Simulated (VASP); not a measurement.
All values below come from r2SCAN meta-GGA, VASP's PBE PAW potentials (set 64) (plane waves; VASP).

The input files of a VASP run:

INCAR:
```
ALGO  =  Normal
EDIFF  =  1E-7
EDIFFG  =  -0.01
ENCUT  =  480
IBRION  =  2
ISIF  =  3
ISMEAR  =  1
LASPH  =  T
LCHARG  =  F
LMAXMIX  =  4
LMIXTAU  =  T
LREAL  =  F
LWAVE  =  F
METAGGA  =  R2SCAN
NELM  =  100
NSW  =  40
PREC  =  Accurate
PSTRESS  =  50
SIGMA  =  0.1
SYSTEM  =  GaNi
```

### POSCAR
```
GaNi
1.0
  2.8531243291   0.0000000000   0.0000000000
  0.0000000000   2.8531243291   0.0000000000
  0.0000000000   0.0000000000   2.8531243291
Ga Ni
1 1
Cart
  0.0000000000   0.0000000000   0.0000000000
  1.4265621645   1.4265621645   1.4265621645
```

KPOINTS:
```
Automatic mesh
0
Gamma
12 12 12
0 0 0
```

POTCAR, in this order: Ga_d Ni (PBE.64 set). Program: vasp_std.

What does the run give for the energy per atom (σ→0, without the pressure–volume term) and band gap (on the k-mesh)?

* **energy per atom (σ→0)**: -12.064 eV/atom
* **band gap (on the k-mesh)**: none (metal, semimetal or under 0.01 eV)

### OSZICAR
```
...
DAV:  11    -0.241290997379E+02    0.11681E-03   -0.12358E-03  3308   0.486E-01    0.126E-01
DAV:  12    -0.241289552183E+02    0.14452E-03   -0.49475E-04  3243   0.354E-01    0.338E-02
DAV:  13    -0.241289773111E+02   -0.22093E-04   -0.71325E-05  3082   0.898E-02    0.216E-03
DAV:  14    -0.241289765511E+02    0.75993E-06   -0.27613E-06  2921   0.185E-02    0.182E-03
DAV:  15    -0.241289753331E+02    0.12180E-05   -0.55473E-07  3144   0.101E-02    0.303E-03
DAV:  16    -0.241289745136E+02    0.81953E-06   -0.70533E-07  3067   0.138E-02    0.184E-04
DAV:  17    -0.241289744255E+02    0.88081E-07   -0.23962E-08  1428   0.179E-03
   1 F= -.23404169E+02 E0= -.23403826E+02  d E =-.234042E+02
```

The structure comes from a computed database's GaNi entry (Pm-3m); how it stands against other phases isn't given here. It was relaxed first under an external pressure of 5 GPa. The run is not spin-polarised, so no magnetic state was tried. The electron count is odd and the run is not spin-polarised, which forces a metal. F and E0 in the last line of OSZICAR are enthalpies: they include the pressure–volume term, which the energy per atom leaves out.
